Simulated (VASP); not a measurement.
Consider the following.

```xyz
3
Lattice="0.0000 2.6923 2.6923 2.6923 0.0000 2.6923 2.6923 2.6923 0.0000" Properties=species:S:1:pos:R:3 pbc="T T T"
Si     1.3461     1.3461     1.3461
Si     4.0384     4.0384     4.0384
Ni     0.0000     0.0000     0.0000
```

Method: r2SCAN meta-GGA, VASP's PBE PAW potentials (set 64) (plane waves; VASP). Settings: 480 eV cut-off, 14×14×14 Γ-centred mesh, first-order Methfessel-Paxton smearing of 0.10 eV, potentials Si Ni.

Stress in GPa, positive for a compressed cell; the cube axes lie along x, y and z, and the ions stay on their sites.

| strain | σxx | σyy | σzz |
|---|---|---|---|
| none | 0.03 | 0.03 | 0.03 |
| εxx = +0.5 %, εyy = +0.5 % | -1.60 | -1.60 | -1.31 |
| εxx = -0.5 %, εyy = -0.5 % | 1.66 | 1.66 | 1.41 |
| εxx = -1.0 %, εyy = -1.0 % | 3.44 | 3.44 | 2.95 |

Problem. Fit C11 and C12 to these rows, and predict the stress for εxx = -2.5 %, εyy = -2.5 %.

Solution. Least squares on Δσ_i = −C11 ε_i − C12 (ε_j + ε_k) over all components shown gives C11 = 193 GPa and C12 = 143 GPa, and so σxx, σyy, σzz = 8.43, 8.43, 7.16 GPa. The run gave 9.72, 9.72, 8.08 GPa; the difference holds the non-linear terms and numerical noise.

Left out are shears, moved atoms, failed runs and, from the fit, strains over 2.5 %.

The compound is NiSi2 in the fluorite structure. The run is not spin-polarised, so no magnetic state was tried.
